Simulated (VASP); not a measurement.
Calculation: AM05 GGA, VASP's PBE PAW potentials (set 64) (plane waves; VASP).

The input files of a VASP run:

KPOINTS:
```
Automatic
0
G
 8 8 2
0 0 0
```

POSCAR:
```
MoSe2
1
    1.6491307248    -2.8563786198     0.0000000000
    1.6491307248     2.8563786198     0.0000000000
    0.0000000000     0.0000000000    14.3209785014
Mo Se
2 4
Direct
  0.3333330000   0.6666670000   0.2500000000
  0.6666670000   0.3333330000   0.7500000000
  0.3333330000   0.6666670000   0.8672773476
  0.6666670000   0.3333330000   0.3672773476
  0.6666670000   0.3333330000   0.1327226524
  0.3333330000   0.6666670000   0.6327226524
```

### INCAR
```
# general
SYSTEM  = MoSe2
PREC    = Accurate
ENCUT   = 520
LREAL   = .FALSE.
LASPH   = .TRUE.

# electronic loop
EDIFF   = 1E-7
NELM    = 100
ALGO    = Normal
LMAXMIX = 4

# smearing
ISMEAR  = 0
SIGMA   = 0.05

# functional
GGA     = AM

# ions
IBRION  = 2
NSW     = 30
ISIF    = 4
EDIFFG  = -0.01

# output
LWAVE   = .FALSE.
LCHARG  = .FALSE.
```

POTCAR, in this order: Mo_sv Se (PBE.64 set). Program: vasp_std.

What VASP printed:

File OSZICAR:
```
       N       E                     dE             d eps       ncg     rms          rms(c)
DAV:   1     0.440090410555E+03    0.44009E+03   -0.28870E+04  1424   0.154E+03
DAV:   2    -0.173579800651E+02   -0.45745E+03   -0.44776E+03  1590   0.372E+02
DAV:   3    -0.432049248919E+02   -0.25847E+02   -0.25664E+02  1544   0.745E+01
DAV:   4    -0.438741506510E+02   -0.66923E+00   -0.66671E+00  1566   0.114E+01
DAV:   5    -0.438893189671E+02   -0.15168E-01   -0.15161E-01  1671   0.154E+00    0.256E+01
DAV:   6    -0.425258539874E+02    0.13635E+01   -0.17174E+01  1365   0.211E+01    0.731E+00
DAV:   7    -0.420924514718E+02    0.43340E+00   -0.11083E+01  1430   0.147E+01    0.681E+00
DAV:   8    -0.417043628495E+02    0.38809E+00   -0.16395E+00  1606   0.654E+00    0.169E+00
DAV:   9    -0.417072229001E+02   -0.28601E-02   -0.18512E-01  1647   0.195E+00    0.101E+00
DAV:  10    -0.417020253424E+02    0.51976E-02   -0.39160E-02  1653   0.109E+00    0.145E-01
DAV:  11    -0.417025350915E+02   -0.50975E-03   -0.13753E-03  1526   0.204E-01    0.560E-02
DAV:  12    -0.417026516797E+02   -0.11659E-03   -0.42407E-04  1630   0.113E-01    0.150E-02
DAV:  13    -0.417027106565E+02   -0.58977E-04   -0.10351E-04  1478   0.509E-02    0.153E-02
DAV:  14    -0.417027177103E+02   -0.70538E-05   -0.21967E-05  1581   0.241E-02    0.254E-03
DAV:  15    -0.417027187639E+02   -0.10535E-05   -0.15477E-06  1333   0.546E-03    0.311E-03
DAV:  16    -0.417027189605E+02   -0.19661E-06   -0.50362E-07  1311   0.330E-03    0.127E-03
DAV:  17    -0.417027189683E+02   -0.78153E-08   -0.53733E-08  1005   0.130E-03
   1 F= -.41702719E+02 E0= -.41702719E+02  d E =-.417027E+02
       N       E                     dE             d eps       ncg     rms          rms(c)
DAV:   1    -0.417234943752E+02   -0.20775E-01   -0.18229E+00  1268   0.624E+00    0.112E+00
DAV:   2    -0.417273105922E+02   -0.38162E-02   -0.97137E-02  1436   0.123E+00    0.458E-01
DAV:   3    -0.417265595645E+02    0.75103E-03   -0.82115E-03  1540   0.477E-01    0.359E-01
DAV:   4    -0.417260851301E+02    0.47443E-03   -0.26710E-03  1521   0.246E-01    0.147E-01
DAV:   5    -0.417260830754E+02    0.20546E-05   -0.29765E-04  1534   0.885E-02    0.294E-02
DAV:   6    -0.417260715163E+02    0.11559E-04   -0.51661E-05  1506   0.395E-02    0.124E-02
DAV:   7    -0.417260731739E+02   -0.16576E-05   -0.54412E-06  1644   0.987E-03    0.277E-03
DAV:   8    -0.417260739045E+02   -0.73055E-06   -0.71245E-07  1290   0.493E-03    0.110E-03
DAV:   9    -0.417260741501E+02   -0.24562E-06   -0.33688E-07  1268   0.272E-03    0.351E-04
DAV:  10    -0.417260741522E+02   -0.20573E-08   -0.28513E-08   951   0.829E-04
   2 F= -.41726074E+02 E0= -.41726074E+02  d E =-.233552E-01
       N       E                     dE             d eps       ncg     rms          rms(c)
DAV:   1    -0.417261245671E+02   -0.50417E-04   -0.47954E-03  1289   0.321E-01    0.572E-02
DAV:   2    -0.417261348030E+02   -0.10236E-04   -0.26113E-04  1464   0.638E-02    0.243E-02
DAV:   3    -0.417261335911E+02    0.12119E-05   -0.27511E-05  1533   0.272E-02    0.193E-02
DAV:   4    -0.417261320636E+02    0.15275E-05   -0.77337E-06  1540   0.132E-02    0.834E-03
DAV:   5    -0.417261322940E+02   -0.23040E-06   -0.68215E-07  1263   0.421E-03    0.143E-03
DAV:   6    -0.417261322488E+02    0.45200E-07   -0.12274E-07   858   0.194E-03
   3 F= -.41726132E+02 E0= -.41726132E+02  d E =-.234133E-01
       N       E                     dE             d eps       ncg     rms          rms(c)
DAV:   1    -0.417798927626E+02   -0.53760E-01   -0.23721E+00  1240   0.954E+00    0.133E+00
DAV:   2    -0.417483285697E+02    0.31564E-01   -0.18294E-01  1361   0.226E+00    0.689E-01
DAV:   3    -0.417412044495E+02    0.71241E-02   -0.23267E-02  1534   0.865E-01    0.256E-01
DAV:   4    -0.417388931174E+02    0.23113E-02   -0.86945E-03  1480   0.446E-01    0.137E-01
DAV:   5    -0.417387654087E+02    0.12771E-03   -0.10118E-03  1556   0.146E-01    0.301E-02
DAV:   6    -0.417387702831E+02   -0.48744E-05   -0.13455E-04  1501   0.515E-02    0.160E-02
DAV:   7    -0.417387842537E+02   -0.13971E-04   -0.18595E-05  1452   0.216E-02    0.533E-03
DAV:   8    -0.417387860810E+02   -0.18273E-05   -0.26523E-06  1457   0.872E-03    0.191E-03
DAV:   9    -0.417387868155E+02   -0.73449E-06   -0.94202E-07  1248   0.448E-03    0.827E-04
DAV:  10    -0.417387868870E+02   -0.71504E-07   -0.12123E-07  1099   0.176E-03
   4 F= -.41738787E+02 E0= -.41738787E+02  d E =-.126546E-01
       N       E                     dE             d eps       ncg     rms          rms(c)
DAV:   1    -0.418802683426E+02   -0.14148E+00   -0.76161E+00  1240   0.171E+01    0.242E+00
DAV:   2    -0.417791490852E+02    0.10112E+00   -0.60655E-01  1399   0.410E+00    0.126E+00
DAV:   3    -0.417557786406E+02    0.23370E-01   -0.79556E-02  1542   0.159E+00    0.467E-01
DAV:   4    -0.417479929507E+02    0.77857E-02   -0.28733E-02  1479   0.808E-01    0.261E-01
DAV:   5    -0.417474705798E+02    0.52237E-03   -0.34909E-03  1543   0.274E-01    0.541E-02
DAV:   6    -0.417474886575E+02   -0.18078E-04   -0.45064E-04  1486   0.941E-02    0.296E-02
DAV:   7    -0.417475404938E+02   -0.51836E-04   -0.68392E-05  1403   0.408E-02    0.101E-02
DAV:   8    -0.417475476869E+02   -0.71931E-05   -0.93581E-06  1465   0.164E-02    0.362E-03
DAV:   9    -0.417475504695E+02   -0.27826E-05   -0.34473E-06  1234   0.857E-03    0.175E-03
DAV:  10    -0.417475507322E+02   -0.26275E-06   -0.50668E-07  1322   0.353E-03    0.619E-04
DAV:  11    -0.417475507371E+02   -0.48612E-08   -0.27045E-08   929   0.920E-04
   5 F= -.41747551E+02 E0= -.41747551E+02  d E =-.214185E-01
       N       E                     dE             d eps       ncg     rms          rms(c)
DAV:   1    -0.417476774228E+02   -0.12669E-03   -0.73328E-03  1240   0.530E-01    0.728E-02
DAV:   2    -0.417475792428E+02    0.98180E-04   -0.55598E-04  1403   0.125E-01    0.381E-02
DAV:   3    -0.417475576910E+02    0.21552E-04   -0.69404E-05  1510   0.475E-02    0.141E-02
DAV:   4    -0.417475504757E+02    0.72154E-05   -0.27249E-05  1486   0.249E-02    0.737E-03
DAV:   5    -0.417475500161E+02    0.45959E-06   -0.31397E-06  1368   0.810E-03    0.177E-03
DAV:   6    -0.417475499773E+02    0.38762E-07   -0.45496E-07  1302   0.325E-03
   6 F= -.41747550E+02 E0= -.41747550E+02  d E =-.214177E-01
       N       E                     dE             d eps       ncg     rms          rms(c)
DAV:   1    -0.417475816400E+02   -0.31624E-04   -0.13591E-02  1268   0.605E-01    0.102E-01
DAV:   2    -0.417475769610E+02    0.46790E-05   -0.84489E-04  1437   0.122E-01    0.444E-02
DAV:   3    -0.417475649810E+02    0.11980E-04   -0.15277E-04  1551   0.640E-02    0.388E-02
DAV:   4    -0.417475553116E+02    0.96694E-05   -0.32710E-05  1500   0.273E-02    0.181E-02
DAV:   5    -0.417475547309E+02    0.58065E-06   -0.49377E-06  1672   0.103E-02    0.352E-03
DAV:   6    -0.417475546417E+02    0.89272E-07   -0.65361E-07  1305   0.456E-03
   7 F= -.41747555E+02 E0= -.41747555E+02  d E =-.466433E-05
       N       E                     dE             d eps       ncg     rms          rms(c)
DAV:   1    -0.417476018142E+02   -0.47083E-04   -0.32961E-03  1268   0.298E-01    0.508E-02
DAV:   2    -0.417476009617E+02    0.85244E-06   -0.20436E-04  1444   0.600E-02    0.220E-02
DAV:   3    -0.417475988985E+02    0.20633E-05   -0.36752E-05  1543   0.314E-02    0.191E-02
DAV:   4    -0.417475967530E+02    0.21455E-05   -0.78969E-06  1507   0.134E-02    0.888E-03
DAV:   5    -0.417475968383E+02   -0.85333E-07   -0.11577E-06  1475   0.503E-03    0.171E-03
DAV:   6    -0.417475968005E+02    0.37839E-07   -0.13557E-07   795   0.204E-03
   8 F= -.41747597E+02 E0= -.41747597E+02  d E =-.468232E-04
```

### OUTCAR
```
------------------------ aborting loop because EDIFF is reached ----------------------------------------
  FORCE on cell =-STRESS in cart. coord.  units (eV):
  Direction    XX          YY          ZZ          XY          YZ          ZX
  --------------------------------------------------------------------------------------
  Total        0.0960733      0.0960733      0.1128784      0.0000000      0.0000000      0.0000000
  in kB        1.1408797      1.1408800      1.3404421      0.0000000      0.0000000      0.0000000
  external PRESSURE =       1.2074006 kB  Pullay stress =       0.0000000 kB
  volume of cell :      134.92
      direct lattice vectors                 reciprocal lattice vectors
     1.632616028 -2.827774255  0.000000000     0.306256947 -0.176817509  0.000000000
     1.632616028  2.827774255 -0.000000000     0.306256947  0.176817509 -0.000000000
     0.000000000  0.000000000 14.612171396     0.000000000  0.000000000  0.068436098
  FREE ENERGIE OF THE ION-ELECTRON SYSTEM (eV)
  ---------------------------------------------------
  free  energy   TOTEN  =       -41.7475968005 eV

  energy  without entropy=      -41.7475968005  energy(sigma->0) =      -41.74759680

 reached required accuracy - stopping structural energy minimisation
```
(Selected blocks of OUTCAR.)

File CONTCAR:
```
MoSe2
   1.00000000000000
     1.6326160275468518   -2.8277742545871600    0.0000000000000000
     1.6326160275468518    2.8277742545871600   -0.0000000000000000
     0.0000000000000000    0.0000000000000000   14.6121713958717745
  Mo              Se
     2     4
Direct
     0.3333330000000032    0.6666669999999968    0.2500000000000000
     0.6666669999999968    0.3333330000000032    0.7500000000000000
     0.3333330000000032    0.6666669999999968    0.8637539609714671
     0.6666669999999968    0.3333330000000032    0.3637539609714671
     0.6666669999999968    0.3333330000000032    0.1362460390285331
     0.3333330000000032    0.6666669999999968    0.6362460390285329
```

### OUTCAR
```
 val. band max:        4.7845993998   @ k =   0.0000   0.0000   0.0000

 cond. band min:       6.3031055929   @ k =   0.2500   0.1250   0.0000


 Fermi energy:         5.0644476982

 k-point     1 :       0.0000    0.0000    0.0000
  band No.  band energies     occupation
      1     -55.8336      2.00000
      2     -55.8336      2.00000
      3     -30.0780      2.00000
      4     -30.0780      2.00000
      5     -29.8576      2.00000
      6     -29.8576      2.00000
      7     -29.8576      2.00000
      8     -29.8575      2.00000
      9      -9.5891      2.00000
     10      -9.5376      2.00000
     11      -8.5449      2.00000
     12      -8.4618      2.00000
     13      -0.9567      2.00000
     14      -0.6012      2.00000
     15       2.3690      2.00000
     16       2.6589      2.00000
     17       2.6589      2.00000
     18       2.6608      2.00000
     19       2.6608      2.00000
     20       3.4615      2.00000
     21       3.6891      2.00000
     22       3.6892      2.00000
     23       3.6952      2.00000
     24       3.6952      2.00000
     25       4.1896      2.00000
     26       4.7846      2.00000
     27       7.8061      0.00000
     28       7.8062      0.00000
     29       7.8176      0.00000
     30       7.8176      0.00000
     31       8.0616      0.00000

 k-point     2 :       0.1250   -0.0000    0.0000
  band No.  band energies     occupation
      1     -55.8296      2.00000
      2     -55.8296      2.00000
      3     -30.0689      2.00000
      4     -30.0689      2.00000
      5     -29.9011      2.00000
      6     -29.9011      2.00000
      7     -29.8675      2.00000
      8     -29.8675      2.00000
      9      -9.3661      2.00000
     10      -9.3155      2.00000
     11      -8.4216      2.00000
     12      -8.3436      2.00000
     13      -0.6902      2.00000
     14      -0.3373      2.00000
     15       2.0115      2.00000
     16       2.1152      2.00000
     17       2.1221      2.00000
...
```

Without a dispersion term in the relaxation, distances and binding between the weakly bound layers, chains or molecules are unreliable, and so is what depends on them.

The compound is MoSe2 in the 2H layered structure. This cell is one point of a volume scan, at 1.03 of the reference volume. Symmetry was kept, so distortions that lower it aren't found.
